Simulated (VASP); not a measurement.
# Lu2Se3 (P6/mmm) in VASP: single point with PBE

Aim: the single point of Lu2Se3 with PBE.

Everything below comes from runs of VASP 6.6.1. Logs are shortened: lines on timing, memory, paths and dates and some standing lists are left out, and cuts for length are marked.

## 1. The cell of the first run

It takes space group P6/mmm (No. 191, hexagonal). The conventional cell has a = 7.367 Å, b = 7.367 Å, c = 3.663 Å, α = 90.00°, β = 90.00°, γ = 120.00°. Lu (site symmetry -6m2) has 6 Se at 2.81 Å as nearest neighbours. Se (site symmetry mmm) has 4 Lu at 2.81 Å as nearest neighbours.

The cell was built by a generator and needn't be a form met in nature.

## 2. Single point, PBE (random cell by space group and Wyckoff sites (P6/mmm, No. 191))

INCAR

```
PREC = Accurate
ENCUT = 520
EDIFF = 1E-6
ISMEAR = 0
SIGMA = 0.1
LREAL = False
LASPH = True
NELM = 100
ALGO = Fast
ISIF = 2
LWAVE = False
LCHARG = False
GGA = PE
NBANDS = 42
```

KPOINTS

```
Automatic mesh
0
Gamma
  6 6 10
```

POSCAR

```
Lu2Se3
1.0
    7.3672207787      0.0000000000      0.0000000000
   -3.6836103893      6.3802003496      0.0000000000
    0.0000000000      0.0000000000      3.6630501242
Lu Se
2 3
Direct
    0.3333333333      0.6666666667      0.0000000000
    0.6666666667      0.3333333333      0.0000000000
    0.5000000000      0.0000000000      0.5000000000
    0.0000000000      0.5000000000      0.5000000000
    0.5000000000      0.5000000000      0.5000000000
```

Potentials or basis: VASP PAW PBE potentials, release 64 (Lu, Se).

Launch:

```console
cat potpaw_PBE.64/Lu/POTCAR potpaw_PBE.64/Se/POTCAR > POTCAR
mpirun -np 1 vasp_std > vasp.out
```

OUTCAR:

```text
PREC = Accurate
   ENCUT = 520
   EDIFF = 1E-6
   ISMEAR = 0
   LREAL = False
   LASPH = True
   NELM = 100
   ISIF = 2
   GGA = PE

 ion  position               nearest neighbor table
   1  0.333  0.667  0.000-   3 2.81   3 2.81   4 2.81   4 2.81   5 2.81   5 2.81
   2  0.667  0.333  0.000-   3 2.81   3 2.81   4 2.81   4 2.81   5 2.81   5 2.81
   3  0.500  0.000  0.500-   1 2.81   2 2.81   1 2.81   2 2.81
   4  0.000  0.500  0.500-   1 2.81   2 2.81   1 2.81   2 2.81
   5  0.500  0.500  0.500-   1 2.81   2 2.81   1 2.81   2 2.81

  LATTYP: Found a hexagonal cell.
 ALAT       =     7.3672207787
 C/A-ratio  =     0.4972092237

  Lattice vectors:

 A1 = (   7.3672207787,   0.0000000000,   0.0000000000)
 A2 = (  -3.6836103893,   6.3802003496,   0.0000000000)
 A3 = (   0.0000000000,   0.0000000000,   3.6630501242)

Analysis of symmetry for initial positions (statically):
=====================================================================
 Subroutine PRICEL returns:
 Original cell was already a primitive cell.

 Routine SETGRP: Setting up the symmetry group for a
 hexagonal supercell.

 Subroutine GETGRP returns: Found 24 space group operations
 (whereof 24 operations were pure point group operations)
 out of a pool of 24 trial point group operations.

The static configuration has the point symmetry D_6h.

Analysis of symmetry for dynamics (positions and initial velocities):
=====================================================================
 Subroutine PRICEL returns:
 Original cell was already a primitive cell.

 Routine SETGRP: Setting up the symmetry group for a
 hexagonal supercell.

 Subroutine GETGRP returns: Found 24 space group operations
 (whereof 24 operations were pure point group operations)
 out of a pool of 24 trial point group operations.

The dynamic configuration has the point symmetry D_6h.

 Subroutine INISYM returns: Found 24 space group operations
 (whereof 24 operations are pure point group operations),
 and found     1 'primitive' translations

----------------------------------------------------------------------------------------

                                     Primitive cell

  volume of cell :     172.1793

  direct lattice vectors                    reciprocal lattice vectors
     7.367220779  0.000000000  0.000000000     0.135736396  0.078367445  0.000000000
    -3.683610389  6.380200350  0.000000000     0.000000000  0.156734890  0.000000000
     0.000000000  0.000000000  3.663050124     0.000000000  0.000000000  0.272996537

  length of vectors
     7.367220779  7.367220779  3.663050124     0.156734890  0.156734890  0.272996537

  position of ions in fractional coordinates (direct lattice)
     0.333333333  0.666666667  0.000000000
     0.666666667  0.333333333  0.000000000
     0.500000000  0.000000000  0.500000000
     1.000000000  0.500000000  0.500000000
     0.500000000  0.500000000  0.500000000

  ion indices of the primitive-cell ions
   primitive index   ion index
                 1           1
                 2           2
                 3           3
                 4           4
                 5           5

----------------------------------------------------------------------------------------

 KPOINTS: Automatic mesh

Automatic generation of k-mesh.
 Grid dimensions read from file:
 generate k-points for:    6    6   10

 Generating k-lattice:

  Cartesian coordinates                     Fractional coordinates (reciprocal lattice)
     0.022622733  0.013061241  0.000000000     0.166666667 -0.000000000  0.000000000
     0.000000000  0.026122482  0.000000000     0.000000000  0.166666667  0.000000000
     0.000000000  0.000000000  0.027299654     0.000000000  0.000000000  0.100000000

  Length of vectors
     0.026122482  0.026122482  0.027299654

  Shift w.r.t. Gamma in fractional coordinates (k-lattice)
     0.000000000  0.000000000  0.000000000

 Subroutine IBZKPT returns following result:
 ===========================================

 Found     42 irreducible k-points:

 Following reciprocal coordinates:
            Coordinates               Weight
  0.000000  0.000000  0.000000      1.000000
  0.166667  0.000000  0.000000      6.000000
  0.333333  0.000000  0.000000      6.000000
  0.500000  0.000000  0.000000      3.000000
  0.166667  0.166667  0.000000      6.000000
  0.333333  0.166667  0.000000     12.000000
[... 16 lines left out ...]
  0.166667  0.000000  0.300000     12.000000
  0.333333  0.000000  0.300000     12.000000
 [... further k-points ...]
   k-points           NKPTS =     42   k-points in BZ     NKDIM =     42   number of bands    NBANDS=     42
   number of dos      NEDOS =    301   number of ions     NIONS =      5
   total plane-waves  NPLWV =  87808
   dimension x,y,z NGX =    56 NGY =   56 NGZ =   28
   dimension x,y,z NGXF=   112 NGYF=  112 NGZF=   56
   ions per type =               2   3
   NGX,Y,Z   is equivalent  to a cutoff of  12.64, 12.64, 12.71 a.u.
   NGXF,Y,Z  is equivalent  to a cutoff of  25.27, 25.27, 25.42 a.u.
 SYSTEM =  unknown system
   PREC   = accura    normal or accurate (medium, high low for compatibility)
   ISTART =      0    job   : 0-new  1-cont  2-samecut
   ICHARG =      2    charge: 1-file 2-atom 10-const
   ISPIN  =      1    spin polarized calculation?
   LNONCOLLINEAR =      F non collinear calculations
   LSORBIT =      F    spin-orbit coupling
   LASPH  =      T    aspherical Exc in radial PAW
   ENCUT  =  520.0 eV  38.22 Ry    6.18 a.u.  13.70 13.70  6.81*2*pi/ulx,y,z
   NELM   =    100;   NELMIN=  2; NELMDL= -5     # of ELM steps
   EDIFF  = 0.1E-05   stopping-criterion for ELM
   LREAL  =      F    real-space projection
   EDIFFG = 0.1E-04   stopping-criterion for IOM
   NSW    =      0    number of steps for IOM
   IBRION =     -1    ionic relax: 0-MD 1-quasi-New 2-CG
   NFREE  =      0    steps in history (QN), initial steepest desc. (CG)
   ISIF   =      2    stress and relaxation
   ISYM   =      2    0-nonsym 1-usesym 2-fastsym
   POTIM  = 0.5000    time-step for ionic-motion
   TEBEG  =    0.0;   TEEND  =   0.0 temperature during run
   PSTRESS=    0.0 pullay stress
   NELECT =      68.0000    total number of electrons
   NUPDOWN=      -1.0000    fix difference up-down
   EMIN   =  10.00;   EMAX   =-10.00  energy-range for DOS
   EFERMI =   0.00;   METHOD = LEGACY
   ISMEAR =     0;   SIGMA  =   0.10  broadening in eV -4-tet -1-fermi 0-gaus
   EFERMI_NEDOS =   21; number of points for ismear=-14 and -15
   IALGO  =     68    algorithm
   IMIX   =      4    mixing-type and parameters
     AMIX     =   0.40;   BMIX     =  1.00
     AMIX_MAG =   1.60;   BMIX_MAG =  1.00
  volume/ion in A,a.u.               =      34.44       232.38
  Fermi-wavevector in a.u.,A,eV,Ry     =   1.201114  2.269776 19.628779  1.442675
  Thomas-Fermi vector in A             =   2.336932
   LORBIT       =      0    0 simple, 1 ext, 2 COOP (PROOUT), +10 PAW based schemes
   GGA     = PE    functional components
   LHFCALC =     F    Hartree Fock is set to
   AEXX    =    0.0000 exact exchange contribution
   IVDW    =     0    specifies the selected vdW correction
   LEPSILON=     F    determine dielectric tensor
   LRPA    =     F    only Hartree local field effects (RPA)
 non-spin polarized calculation
 RMM-DIIS sequential band-by-band and
 Gauss-broadening in eV      SIGMA  =   0.10
  energy-cutoff  :      520.00
  volume of cell :      172.18
 maximum number of plane-waves:      4675
 NGX is ok and might be reduce to    56
   NGX = 27   NGY = 27   NGZ = 13

 number of electron      67.9999981 magnetization

 Free energy of the ion-electron system (eV)
  ---------------------------------------------------
  ext. energy  EPLUGINS =         0.00000000
  ---------------------------------------------------
  free energy    TOTEN  =       -27.58342877 eV

  energy without entropy =      -27.58289398  energy(sigma->0) =      -27.58316138

 E-fermi :   0.9536     XC(G=0):  -7.9951

 val. band max:        0.9415843361   @ k =   0.0000   0.0000   0.5000
 cond. band min:       1.2129921376   @ k =   0.1667   0.0000   0.0000
 fundamental gap:      0.2714078015
 Fermi energy:         0.9536014049

 k-point     1 :       0.0000    0.0000    0.0000
  band No.  band energies     occupation
      1     -55.6479      2.00000
      2     -55.6472      2.00000
      3     -26.3717      2.00000
      4     -26.3717      2.00000
      5     -26.3360      2.00000
      6     -26.3360      2.00000
[... 34 lines left out ...]
     41       3.8841      0.00000
     42       5.3900      0.00000

 k-point     2 :       0.1667    0.0000    0.0000
  band No.  band energies     occupation
      1     -55.6479      2.00000
      2     -55.6472      2.00000
      3     -26.3721      2.00000
      4     -26.3698      2.00000
      5     -26.3380      2.00000
      6     -26.3356      2.00000
[... 34 lines left out ...]
     41       4.0563      0.00000
     42       5.4256      0.00000

 k-point     3 :       0.3333    0.0000    0.0000
  band No.  band energies     occupation
      1     -55.6478      2.00000
      2     -55.6473      2.00000
      3     -26.3728      2.00000
      4     -26.3649      2.00000
      5     -26.3429      2.00000
      6     -26.3350      2.00000
[... 34 lines left out ...]
     41       4.6551      0.00000
     42       5.3363      0.00000

 k-point     4 :       0.5000    0.0000    0.0000
  band No.  band energies     occupation
      1     -55.6477      2.00000
      2     -55.6474      2.00000
      3     -26.3731      2.00000
      4     -26.3613      2.00000
      5     -26.3466      2.00000
      6     -26.3346      2.00000
[... 844 lines left out ...]
     41       4.9367      0.00000
     42       5.4038      0.00000

 k-point    23 :       0.1667    0.0000    0.3000
  band No.  band energies     occupation
      1     -55.6449      2.00000
      2     -55.6442      2.00000
      3     -26.3526      2.00000
      4     -26.3506      2.00000
      5     -26.3416      2.00000
      6     -26.3266      2.00000
[... 34 lines left out ...]
     41       5.0878      0.00000
     42       5.6672      0.00000

 k-point    24 :       0.3333    0.0000    0.3000
  band No.  band energies     occupation
      1     -55.6448      2.00000
      2     -55.6443      2.00000
      3     -26.3532      2.00000
      4     -26.3465      2.00000
      5     -26.3393      2.00000
      6     -26.3290      2.00000
[... 34 lines left out ...]
     41       5.0749      0.00000
     42       5.4046      0.00000

 [... further k-points ...]

------------------------ aborting loop because EDIFF is reached ----------------------------------------

  FORCE on cell =-STRESS in cart. coord.  units (eV):
  Direction    XX          YY          ZZ          XY          YZ          ZX
  --------------------------------------------------------------------------------------
  -------------------------------------------------------------------------------------
  Total       -0.3808978     -0.3808978     -0.3203100     -0.0000000     -0.0000000      0.0000000
  in kB       -3.5443632     -3.5443632     -2.9805758     -0.0000000     -0.0000000      0.0000000
  external PRESSURE =      -3.3564341 kB  Pullay stress =       0.0000000 kB

 VOLUME and BASIS-vectors are now :
 -----------------------------------------------------------------------------
  energy-cutoff  :      520.00
  volume of cell :      172.18
      direct lattice vectors                 reciprocal lattice vectors
     7.367220779  0.000000000  0.000000000     0.135736396  0.078367445  0.000000000
    -3.683610389  6.380200350  0.000000000     0.000000000  0.156734890  0.000000000
     0.000000000  0.000000000  3.663050124     0.000000000  0.000000000  0.272996537

 POSITION                                       TOTAL-FORCE (eV/Angst)
 -----------------------------------------------------------------------------------
     -0.00000      4.25347      0.00000        -0.000000      0.000000      0.000000
      3.68361      2.12673      0.00000         0.000000      0.000000     -0.000000
      3.68361      0.00000      1.83153         0.000000      0.000000      0.000000
     -1.84181      3.19010      1.83153         0.000000      0.000000      0.000000
      1.84181      3.19010      1.83153         0.000000      0.000000      0.000000
 -----------------------------------------------------------------------------------
    total drift:                                0.000000     -0.000000     -0.000000

  FREE ENERGIE OF THE ION-ELECTRON SYSTEM (eV)
  ---------------------------------------------------
  free  energy   TOTEN  =       -27.5834287703 eV

  energy  without entropy=      -27.5828939829  energy(sigma->0) =      -27.58316138
```

Wall time 12 min (1 thread of AMD EPYC 9R45 (Zen 5), shared host); peak memory 0.44 GiB.

Results:

```yaml
Free_energy: -27.5834 eV
Pressure: -0.3 GPa
Band_gap_on_the_k_mesh: none (metal or under the smearing width)
```

The run has no spin-orbit coupling, so splittings on Lu are missing.
